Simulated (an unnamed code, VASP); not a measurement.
## Cross-check of SiC between VASP and the unnamed code

Wanted: the spread between two codes on one cell, functional and k mesh. The cell is generated by rule, not measured, and may not be a known phase. Of the first pair: The cell is taken from a series of runs on this material, whose earlier steps may have relaxed, scaled, displaced or heated it; both programs get it as it stands.

Calculated with the unnamed code; plane waves, with VASP 6.6.1 beside it; PBEsol.

The structure was built from a prototype and need not be the compound's stable phase.

## Step 1: The structure

The structure is cubic, space group Pm-3m (No. 221). Conventional cell: a = 2.622 Å, b = 2.622 Å, c = 2.622 Å, α = 90.00°, β = 90.00°, γ = 90.00°. Si has 8 C at 2.27 Å nearest. Nearest to C lie 8 Si at 2.27 Å. Farther neighbours are not listed.

## Step 2: unnamed code: zone-centre phonons, PBEsol

Unnamed-code runs on norm-conserving files, of PseudoDojo where its log says so.

Second derivatives magnify differences that forces hide, and they need a tight electronic threshold.

File input.yaml:

```yaml
crystal:
  lattice:
    - [2.6224102767, 0.0, 0.0]
    - [0.0, 2.6224102767, 0.0]
    - [0.0, 0.0, 2.6224102767]
  atoms:
    - { symbol: Si, position: [0.0, 0.0, 0.0] }
    - { symbol: C, position: [0.5, 0.5, 0.5] }
kpoints:
  mp_grid: { grid: [16, 16, 16] }
hamiltonian:
  xc: pbesol
  pseudopotentials: { kind: nc }
scf:
  occupations: { method: methfessel_paxton, width: 0.2 }
output:
  eigenvalues: true
phonons:
  method: dfpt
```

The run is started by

```
$ dft run input.yaml --threads 4 --pin off --max-ram 10240MiB --backend cpu --events-out ev --progress --plain --runs-dir out
```

Numbers of over 12 decimals in the logs are rounded to 6 here.

Output:

```text
Engine: dft, aarch64-unknown-linux-gnu
Pseudopotentials: kind: nc
Pseudopotential: Si, nc, valence charge 4, recommended cutoff 489.804952 eV (normal), Si.nc.paw (PseudoDojo's, or run here from an input of PseudoDojo's: the run reads no file of this project's for it)
Pseudopotential: C, nc, valence charge 4, recommended cutoff 1115.666836 eV (normal), C.nc.paw (PseudoDojo's, or run here from an input of PseudoDojo's: the run reads no file of this project's for it)
Functional definition: PBEsol
  exchange = pbesol_x
  correlation = pbesol_c
Crystal: 2 atoms, lattice volume = 18.034 Å³
Basis set: ecut = 1115.666836 eV, 1551 PW (Γ), exchange–correlation on 60×60×60 points (8 copies of the dense FFT grid, shifted against one another)
Bands: 8, of which v1, the nominal top of the filled ones, is band 4 counted from 1 (3 counted from 0)
Symmetry: 48 space group operations
k-points: 405 of 4096 (irreducible under 8 space group operations, time reversal used)
Non-local potential: Si, projectors of the file, l = 0: 2, l = 1: 2, l = 2: 2
Non-local potential: C, projectors of the file, l = 0: 2, l = 1: 2
Initial density: superposition of atomic densities (chi_scale 0.1, normalization cell, long waves kept (reshape's long-wave potential 0.00 eV rms))
Initial wavefunctions: pseudopotential atomic-orbital guess
Functional: x = pbesol(κ = 0.804, μ = 0.123457), c = pbesol(β = 0.046)
SCF iter   1: F=—  HF=-275.370357 eV  |F-HF|=—  |Δ(HF+E_count)|=         —  Δρ=6.21e-2  dr2=9.84e-1  ethr=3.10e-3  ⟨swp⟩=5.2  Hψ=23655  notcnv=0
preconditioner: auto → none  [metal: Δε(μ)=0.024 eV  Ē_g=12.789 eV  σ=0.200 eV  W_gap=0.10  n_scr=0 (ndim 8)  ℏωp=24.7 eV  f_vac=0.000  D(μ)=0.95/eV (n_scr^D=6)]
SCF iter   2: F=—  HF=-275.155556 eV  |F-HF|=—  |Δ(HF+E_count)|=   2.15e-1  S|Δr|=    0.00e0  Δρ=3.51e-2  dr2=2.23e-1  ethr=3.10e-3  ⟨swp⟩=5.4  Hψ=40776  notcnv=0
automatic band count: the SCF goes on with 12 bands, as 8 were too few: they end inside the smearing window of the response
SCF iter   3: F=—  HF=-275.095750 eV  |F-HF|=—  |Δ(HF+E_count)|=   5.98e-2  S|Δr|=    0.00e0  Δρ=9.32e-3  dr2=8.59e-3  ethr=2.78e-3  ⟨swp⟩=1.5  Hψ=8612  notcnv=0  defer=347
SCF iter   4: F=—  HF=-275.093229 eV  |F-HF|=—  |Δ(HF+E_count)|=   2.52e-3  S|Δr|=    0.00e0  Δρ=5.87e-4  dr2=3.43e-5  ethr=1.07e-4  ⟨swp⟩=2.0  Hψ=5391  notcnv=0  defer=347
SCF iter   5: F=—  HF=-275.093222 eV  |F-HF|=—  |Δ(HF+E_count)|=   6.66e-6  S|Δr|=    0.00e0  Δρ=1.13e-4  dr2=1.09e-6  ethr=4.28e-7  ⟨swp⟩=2.2  Hψ=5349  notcnv=0  defer=347
SCF iter   6: F=—  HF=-275.093223 eV  |F-HF|=—  |Δ(HF+E_count)|=   1.90e-7  S|Δr|=    0.00e0  Δρ=1.76e-5  dr2=2.52e-8  ethr=1.36e-8  ⟨swp⟩=1.3  Hψ=4010  notcnv=0  defer=347
SCF iter   7: F=—  HF=-275.093223 eV  |F-HF|=—  |Δ(HF+E_count)|=   1.77e-9  S|Δr|=    0.00e0  Δρ=1.43e-6  dr2=1.60e-10  ethr=3.15e-10  ⟨swp⟩=1.7  Hψ=4517  notcnv=0  defer=347
SCF iter   8: F=-275.093223 eV  HF=-275.093223 eV  |F-HF|=1.14e-13  |Δ(HF+E_count)|=  5.34e-12  S|Δr|=    0.00e0  Δρ=5.67e-8  dr2=2.41e-13  ethr=1.00e-12  ⟨swp⟩=10.0  Hψ=23276  notcnv=0
SCF 1 converged in 8 iterations: F = -275.093223 eV  dr2 = 2.41e-13
DFPT response loops at Γ: preconditioner auto → Kerker (q_TF=auto, 2.383 Å⁻¹) (partly filled bands, converged f_vac=0.000); β = 1.00, the filter's whole step (`scf.mixing.beta` (0.50) is not read by the response loops under this deck's `scf.mixing.preconditioner`; to damp them name `kerker` or `kerker_dos`, under which they read `scf.mixing.beta`, and type it under 1.00, their step now; both keys bind the ground state too); Broyden in place of MSR1
SCF converged after 8 iterations
Stability not checked: this state was not tested for a lower state beside it, because cold or Methfessel-Paxton smearing, or corrected tetrahedra, fill the levels in a way that the test cannot read (fill_not_monotonic; see scf.lower_state_search)
Free energy (F): -275.093223 eV
Harris-Foulkes:  -275.093223 eV  (|F-HF|=1.14e-13)
Internal energy: -275.092049 eV  (E = F + TS)
E sigma→0 (E₀):  -275.092929 eV
Entropy (-TS):   -0.001173 eV (-0.587 meV/atom)
Fermi energy:    13.064412 eV
--- Per-component energies (eV) ---
  E_band       = 50.270005
  E_kinetic    = 149.154753
  E_local      = -31.700370  (includes V_loc(G=0)·N_el)
  E_nonlocal   = 13.233321
  E_hartree    = 13.881687
  E_xc         = -99.933154
  E_vxc        = -108.181072  (∫ρ·V_xc dr)
  E_ewald      = -319.728286
  E_smearing   = -0.001173  (= −TS)
  E_closure    = 0.000000  (closes the sum)
  Σ components = -275.093223   (vs F -275.093223, Δ=0.00e0)
--- Band table (eV; the first three rows and the last of 405) ---
  k-point 0: bands = [-4.7257, 11.9113, 11.9113, 11.9113, 14.8586, 17.9244, 17.9244, 26.0528, ... 4 higher]
  k-point 1: bands = [-4.6493, 11.1151, 11.9668, 11.9668, 15.1663, 18.0013, 18.4862, 25.8531, ... 4 higher]
  k-point 2: bands = [-4.4204, 9.5365, 12.1306, 12.1306, 15.5807, 18.2304, 19.7869, 25.2822, ... 4 higher]
  k-point 404: bands = [6.1278, 8.5139, 8.5139, 8.5139, 11.4442, 11.4442, 11.4442, 13.9515, ... 4 higher]
--- Phonons (Γ-DFPT): 2 representative perturbations + reference, on 405 of 4096 k-points (Σ response iterations 6) ---
  k mesh reduced under 8 symmetry operations, with k and −k counted as one. Each operation leaves every solved perturbation unchanged. A smaller set is not used because it would not reduce the number of displacements times k-points to solve
  ASR residual: 1.662e-5 → 0.000e0 eV/Å²; symmetrization residual: 1.290e-6 eV/Å²
  ASR residual per site (eV/Å²): 1.55e-5 1.66e-5
  Γ frequencies (cm⁻¹): -343.03 -343.03 -343.03 0.00 0.00 0.00
  non-analytic LO–TO correction: not included (Born effective charges unavailable; polar crystals: no LO–TO splitting at Γ)
```

Wall time 14 s (4 threads of Arm Neoverse V1, shared host); peak memory 0.95 GiB.

The column dr2 measures how far the density is from self-consistency, as an energy; F and HF (Harris–Foulkes) agree once it is small.

## Step 3: VASP: zone-centre phonons, PBEsol

The same cell, functional, mesh and smearing now go to VASP, with its own data sets.

Lines of VASP's logs that name or quote its potential files are left out.

File INCAR:

```
SYSTEM = SiC
PREC = Accurate
ENCUT = 600
EDIFF = 1E-08
NELM = 120
ISMEAR = 1
SIGMA = 0.2
LREAL = .FALSE.
ALGO = Normal
GGA = PS
NBANDS = 10
LORBIT = 11
LWAVE = .FALSE.
LCHARG = .FALSE.
ISIF = 2
IBRION = 8
LASPH = .TRUE.
GGA_COMPAT = .FALSE.
KPAR = 2
```

File POSCAR:

```
SiC
1.0
    2.6224102767      0.0000000000      0.0000000000
    0.0000000000      2.6224102767      0.0000000000
    0.0000000000      0.0000000000      2.6224102767
Si C
1 1
Direct
    0.0000000000      0.0000000000      0.0000000000
    0.5000000000      0.5000000000      0.5000000000
```

File KPOINTS:

```
Automatic mesh
0
Gamma
16 16 16
0 0 0
```

The projector-augmented-wave data sets are Si and C (PBE family, release 64).

The run is started by

```
$ mpirun -np 2 vasp_std
```

Output:

```text
[banner, memory and clock lines left out]
running    2 mpi-ranks, on    1 nodes
 distrk:  each k-point on    1 cores,    2 groups
 distr:  one band on    1 cores,    1 groups

 POSCAR found type information on POSCAR SiC
 POSCAR found :  2 types and       2 ions
|                                                                             |
|               ----> ADVICE to this user running VASP <----                  |
|                                                                             |
|     You enforced a specific xc type in the INCAR file but a different       |
|     [... a line on the potential file left out ...]
|     I HOPE YOU KNOW WHAT YOU ARE DOING!                                     |
|                                                                             |

 LDA part: xc-table for (Slater+PW92), standard interpolation
 POSCAR, INCAR and KPOINTS ok, starting setup
 FFT: planning ... GRIDC
 FFT: planning ... GRID_SOFT
 FFT: planning ... GRID
 WAVECAR not read
 entering main loop
       N       E                     dE             d eps       ncg     rms          rms(c)
DAV:   1     0.443336830763E+01    0.44334E+01   -0.43912E+03  3460   0.773E+02
DAV:   2    -0.119129899657E+02   -0.16346E+02   -0.15613E+02  4392   0.105E+02
DAV:   3    -0.123801005446E+02   -0.46711E+00   -0.45885E+00  4028   0.146E+01
DAV:   4    -0.123812874438E+02   -0.11869E-02   -0.11864E-02  4188   0.868E-01
DAV:   5    -0.123812898677E+02   -0.24239E-05   -0.24237E-05  3854   0.327E-02    0.519E+00
DAV:   6    -0.119416699338E+02    0.43962E+00   -0.20843E+00  3670   0.623E+00    0.245E+00
DAV:   7    -0.119347137359E+02    0.69562E-02   -0.47263E-02  3796   0.163E+00    0.118E+00
DAV:   8    -0.119292930238E+02    0.54207E-02   -0.65389E-03  3614   0.547E-01    0.129E-01
DAV:   9    -0.119290917895E+02    0.20123E-03   -0.52123E-04  4302   0.113E-01    0.592E-02
DAV:  10    -0.119290899227E+02    0.18668E-05   -0.18235E-05  3742   0.361E-02    0.500E-03
DAV:  11    -0.119290894230E+02    0.49976E-06   -0.80268E-07  3958   0.511E-03    0.263E-03
DAV:  12    -0.119290891610E+02    0.26199E-06   -0.92479E-08  3818   0.210E-03    0.253E-04
DAV:  13    -0.119290891603E+02    0.67496E-09   -0.11886E-09  2280   0.259E-04
   1 F= -.11929089E+02 E0= -.11928681E+02  d E =-.122543E-02
 Linear response reoptimize wavefunctions to high precision
DAV:   1    -0.119290891619E+02   -0.15455E-08   -0.12212E-10  2308   0.847E-05
DAV:   2    -0.119290891619E+02   -0.56843E-13   -0.56479E-12  2164   0.217E-05
 Linear response DOF=           2
 Linear response progress:
  Degree of freedom:   1/  2
       N       E                     dE             d eps       ncg     rms          rms(c)
RMM:   1    -0.122659142976E-01   -0.12266E-01    0.23659E-02 17140   0.816E-01
RMM:   2    -0.126284282784E-01   -0.36251E-03   -0.24248E-04 12824   0.119E-01    0.720E-02
RMM:   3    -0.125934855066E-01    0.34943E-04   -0.28364E-05 13313   0.330E-02    0.401E-02
RMM:   4    -0.126207822900E-01   -0.27297E-04   -0.17584E-05 13256   0.259E-02    0.939E-03
RMM:   5    -0.126202484629E-01    0.53383E-06   -0.41262E-07 13668   0.470E-03    0.793E-04
RMM:   6    -0.126216174336E-01   -0.13690E-05    0.16137E-09 13779   0.387E-04    0.358E-04
RMM:   7    -0.126224667840E-01   -0.84935E-06   -0.67030E-10 14020   0.203E-04    0.549E-05
RMM:   8    -0.126223305501E-01    0.13623E-06    0.10955E-09 14587   0.926E-05    0.114E-05
RMM:   9    -0.126223639239E-01   -0.33374E-07   -0.14405E-08 14677   0.788E-05    0.532E-07
RMM:  10    -0.126223629988E-01    0.92511E-09    0.16526E-08 12510   0.749E-05    0.827E-08
 first order change of Fermi-energy   0.78243E-03
 force on displaced ion       1 direction 1 :   3.658  -0.000   0.000
 Linear response progress:
  Degree of freedom:   2/  2
       N       E                     dE             d eps       ncg     rms          rms(c)
RMM:   1    -0.105026161588E+00   -0.10503E+00    0.75767E-02 16520   0.184E+00
RMM:   2    -0.106715291607E+00   -0.16891E-02   -0.12665E-03 12688   0.271E-01    0.100E-01
RMM:   3    -0.107091139840E+00   -0.37585E-03   -0.17400E-04 12743   0.817E-02    0.501E-02
RMM:   4    -0.107586609193E+00   -0.49547E-03   -0.97265E-05 13201   0.564E-02    0.154E-02
RMM:   5    -0.107606600195E+00   -0.19991E-04   -0.10503E-06 13687   0.863E-03    0.982E-04
RMM:   6    -0.107613463085E+00   -0.68629E-05   -0.49027E-08 13781   0.998E-04    0.460E-04
RMM:   7    -0.107613403993E+00    0.59092E-07   -0.28696E-08 14078   0.366E-04    0.719E-05
RMM:   8    -0.107613350228E+00    0.53766E-07   -0.25701E-08 14637   0.171E-04    0.130E-05
RMM:   9    -0.107613281573E+00    0.68655E-07   -0.20175E-08 14509   0.152E-04    0.804E-07
RMM:  10    -0.107613277045E+00    0.45278E-08   -0.21977E-08 12520   0.149E-04    0.252E-07
 first order change of Fermi-energy  -0.73292E-03
 force on displaced ion       2 direction 1 :   3.658  -0.000  -0.000
 Linear response finished
```

OUTCAR, selected parts (step 3):

```text
ion  position               nearest neighbor table
   1  0.000  0.000  0.000-   2 2.27   2 2.27   2 2.27   2 2.27   2 2.27   2 2.27   2 2.27   2 2.27

  LATTYP: Found a simple cubic cell.
 ALAT       =     2.6224102767

 Subroutine GETGRP returns: Found 48 space group operations
 (whereof 48 operations were pure point group operations)

The static configuration has the point symmetry O_h .

 Found    165 irreducible k-points:

   k-points           NKPTS =    165   k-points in BZ     NKDIM =    165   number of bands    NBANDS=     10

   dimension x,y,z NGX =    24 NGY =   24 NGZ =   24
   dimension x,y,z NGXF=    48 NGYF=   48 NGZF=   48

   ENCUT  =  600.0 eV  44.10 Ry    6.64 a.u.   5.24  5.24  5.24*2*pi/ulx,y,z

   NELECT =       8.0000    total number of electrons

 k-points in reciprocal lattice and weights: Automatic mesh
   0.00000000  0.00000000  0.00000000       0.000
   0.06250000  0.00000000  0.00000000       0.001
   0.12500000  0.00000000  0.00000000       0.001
   0.18750000  0.00000000  0.00000000       0.001
   0.25000000  0.00000000  0.00000000       0.001
   0.31250000  0.00000000  0.00000000       0.001
   0.37500000  0.00000000  0.00000000       0.001
   0.43750000  0.00000000  0.00000000       0.001
   0.50000000  0.00000000  0.00000000       0.001
[...]
0.50000000  0.50000000  0.43750000       0.001
   0.50000000  0.50000000  0.50000000       0.000

 average (electrostatic) potential at core
       1 -78.5673       2 -44.1320

  Total       -0.0185322     -0.0185322     -0.0185322      0.0000000     -0.0000000      0.0000000
  in kB       -1.6464028     -1.6464028     -1.6464028      0.0000000     -0.0000000      0.0000000
  external PRESSURE =      -1.6464028 kB  Pullay stress =       0.0000000 kB

  energy-cutoff  :      600.00
  volume of cell :       18.03
      direct lattice vectors                 reciprocal lattice vectors
     2.622410277  0.000000000  0.000000000     0.381328585  0.000000000  0.000000000
     0.000000000  2.622410277  0.000000000     0.000000000  0.381328585  0.000000000
     0.000000000  0.000000000  2.622410277     0.000000000  0.000000000  0.381328585

 POSITION                                       TOTAL-FORCE (eV/Angst)
 -----------------------------------------------------------------------------------
      0.00000      0.00000      0.00000         0.000000      0.000000      0.000000
      1.31121      1.31121      1.31121         0.000000      0.000000      0.000000
 -----------------------------------------------------------------------------------
    total drift:                                0.000000     -0.000000     -0.000000

 Eigenvectors and eigenvalues of the dynamical matrix
 ----------------------------------------------------

   1 f  =    0.000114 THz     0.000717 2PiTHz    0.003807 cm-1     0.000472 meV
             X         Y         Z           dx          dy          dz
      0.000000  0.000000  0.000000    -0.706302   -0.420736    0.156759
      1.311205  1.311205  1.311205    -0.461883   -0.275139    0.102512

   2 f  =    0.000114 THz     0.000717 2PiTHz    0.003807 cm-1     0.000472 meV
             X         Y         Z           dx          dy          dz
      0.000000  0.000000  0.000000     0.440881   -0.594620    0.390518
      1.311205  1.311205  1.311205     0.288313   -0.388849    0.255378

   3 f  =    0.000114 THz     0.000717 2PiTHz    0.003807 cm-1     0.000472 meV
             X         Y         Z           dx          dy          dz
      0.000000  0.000000  0.000000    -0.084945    0.412143    0.723448
      1.311205  1.311205  1.311205    -0.055550    0.269519    0.473096

   4 f/i=   10.308904 THz    64.772757 2PiTHz  343.868038 cm-1    42.634184 meV
             X         Y         Z           dx          dy          dz
      0.000000  0.000000  0.000000     0.547308    0.000000   -0.000000
      1.311205  1.311205  1.311205    -0.836931    0.000000    0.000000

   5 f/i=   10.308904 THz    64.772757 2PiTHz  343.868038 cm-1    42.634184 meV
             X         Y         Z           dx          dy          dz
      0.000000  0.000000  0.000000    -0.000000    0.547308   -0.000000
      1.311205  1.311205  1.311205    -0.000000   -0.836931   -0.000000

   6 f/i=   10.308904 THz    64.772757 2PiTHz  343.868038 cm-1    42.634184 meV
             X         Y         Z           dx          dy          dz
      0.000000  0.000000  0.000000     0.000000    0.000000   -0.547308
      1.311205  1.311205  1.311205     0.000000   -0.000000    0.836931

 ELASTIC MODULI CONTR FROM IONIC RELAXATION (kBar)
 Direction    XX          YY          ZZ          XY          YZ          ZX
 --------------------------------------------------------------------------------
 XX           0.0000      0.0000      0.0000      0.0000      0.0000      0.0000
 YY           0.0000      0.0000      0.0000      0.0000      0.0000      0.0000
 ZZ           0.0000      0.0000      0.0000      0.0000      0.0000      0.0000
 XY           0.0000      0.0000      0.0000      0.0000      0.0000      0.0000
 YZ           0.0000      0.0000      0.0000      0.0000      0.0000      0.0000
 ZX           0.0000      0.0000      0.0000      0.0000      0.0000      0.0000
 --------------------------------------------------------------------------------
```

## Step 4: Side by side

Known differences besides the potentials themselves: the cutoff is 1115.67 eV in the unnamed code and 600 eV in VASP. Total energies have different zeros and are not compared.

Both answers:

```tsv
quantity	unnamed code	VASP	difference
optical mode 1 to 3 (imaginary, printed as negative) (cm⁻¹)	-343.0	-343.9	+0.8
```

Modes are paired by rising frequency, not by their patterns, so a pair may set unlike modes beside each other; they are those without the splitting of longitudinal modes.

[end of part 1 of 2]

[Lines on the potential files, build, host, timing and source positions are cut from VASP's logs without a mark.]

[Logs are printed without paths, hosts, clocks, repeated set-up lines and the standing remarks that a program may print on its own settings, such as how far it seeks lower states.]

[Hosts, paths, dates, database ids (printed as entryN), source tags and the programs' standing remarks are cut or masked in the printed files.]

[VASP runs that did not converge can be left out without a line of their own.]
